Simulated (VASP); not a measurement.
Calculation: vdW-DF2, VASP's PBE PAW potentials (set 64) (plane waves; VASP).

VASP input:

**POSCAR**
```
EuO
1
    0.0000000000     2.5422519330     2.5422519330
    2.5422519330     0.0000000000     2.5422519330
    2.5422519330     2.5422519330     0.0000000000
Eu O
1 1
Direct
  0.0000000000   0.0000000000   0.0000000000
  0.5000000000   0.5000000000   0.5000000000
```

### INCAR
```
SYSTEM=EuO
PREC=Accurate; ENCUT=520; LREAL=.FALSE.
LASPH=.TRUE.; ICHARG=11
EDIFF=1E-7; NELM=100; ALGO=Normal
LMAXMIX=6
ISMEAR=0; SIGMA=0.05
GGA=ML; LUSE_VDW=.TRUE.; AGGAC=0.0
ZAB_VDW=-1.8867
LWAVE=.FALSE.; LCHARG=.FALSE.; LORBIT=11
```

KPOINTS:
```
k-points along high-symmetry lines
15
Line-mode
Reciprocal
  0.000000   0.000000   0.000000 ! GAMMA
  0.500000   0.000000   0.500000 ! X

  0.500000   0.000000   0.500000 ! X
  0.625000   0.250000   0.625000 ! U

  0.375000   0.375000   0.750000 ! K
  0.000000   0.000000   0.000000 ! GAMMA

  0.000000   0.000000   0.000000 ! GAMMA
  0.500000   0.500000   0.500000 ! L

  0.500000   0.500000   0.500000 ! L
  0.500000   0.250000   0.750000 ! W

  0.500000   0.250000   0.750000 ! W
  0.500000   0.000000   0.500000 ! X
```

POTCAR, in this order: Eu_2 O (PBE.64 set). Program: vasp_std. Read from the step before: CHGCAR.

Output of the run:

OSZICAR:
```
       N       E                     dE             d eps       ncg     rms          rms(c)
DAV:   1     0.930159296070E+02    0.93016E+02   -0.62620E+03  2020   0.121E+03
DAV:   2     0.222428107782E+01   -0.90792E+02   -0.86155E+02  2921   0.318E+02
DAV:   3    -0.746157804230E+01   -0.96859E+01   -0.86058E+01  3254   0.920E+01
DAV:   4    -0.766912425852E+01   -0.20755E+00   -0.20677E+00  3134   0.112E+01
DAV:   5    -0.767108821326E+01   -0.19640E-02   -0.19621E-02  2944   0.892E-01
DAV:   6    -0.767114773228E+01   -0.59519E-04   -0.59516E-04  2892   0.115E-01
DAV:   7    -0.767114904491E+01   -0.13126E-05   -0.13126E-05  3108   0.142E-02
DAV:   8    -0.767114905790E+01   -0.12989E-07   -0.12974E-07  2172   0.146E-03
   1 F= -.76711491E+01 E0= -.76711491E+01  d E =-.951542E-18
```

### OUTCAR
```
 val. band max:        1.2395164746   @ k =   0.5000   0.0000   0.5000

 cond. band min:       4.2012086478   @ k =   0.5000   0.0000   0.5000



 k-point     1 :       0.0000    0.0000    0.0000
  band No.  band energies     occupation
      1     -13.9183      2.00000
      2     -13.3633      2.00000
      3     -13.3633      2.00000
      4     -13.3633      2.00000
      5       1.2384      2.00000
      6       1.2384      2.00000
      7       1.2384      2.00000
      8       5.4947      0.00000
      9       7.1821      0.00000
     10       7.1821      0.00000
     11       7.1821      0.00000

 k-point     2 :       0.0357    0.0000    0.0357
  band No.  band energies     occupation
      1     -14.0329      2.00000
      2     -13.3690      2.00000
      3     -13.3690      2.00000
      4     -13.2468      2.00000
      5       1.1403      2.00000
      6       1.2312      2.00000
      7       1.2312      2.00000
      8       5.5836      0.00000
      9       7.1163      0.00000
     10       7.2437      0.00000
     11       7.2437      0.00000

 k-point     3 :       0.0714    0.0000    0.0714
  band No.  band energies     occupation
      1     -14.2478      2.00000
      2     -13.3857      2.00000
      3     -13.3857      2.00000
      4     -13.0284      2.00000
      5       0.8865      2.00000
      6       1.2116      2.00000
      7       1.2116      2.00000
      8       5.8157      0.00000
      9       6.9321      0.00000
     10       7.4249      0.00000
     11       7.4249      0.00000

 k-point     4 :       0.1071    0.0000    0.1071
  band No.  band energies     occupation
      1     -14.4670      2.00000
      2     -13.4126      2.00000
      3     -13.4126      2.00000
      4     -12.8109      2.00000
      5       0.5630      2.00000
      6       1.1849      2.00000
      7       1.1849      2.00000
      8       6.1251      0.00000
      9       6.6619      0.00000
     10       7.7162      0.00000
...
```

The 4f electrons are frozen in the core of the lanthanide potential, so 4f levels, which can set the real gap, and their magnetism are missing. The density is held fixed in this step, so its total energy and stress have no physical meaning.

The compound is EuO in the rock salt structure. It was relaxed first.
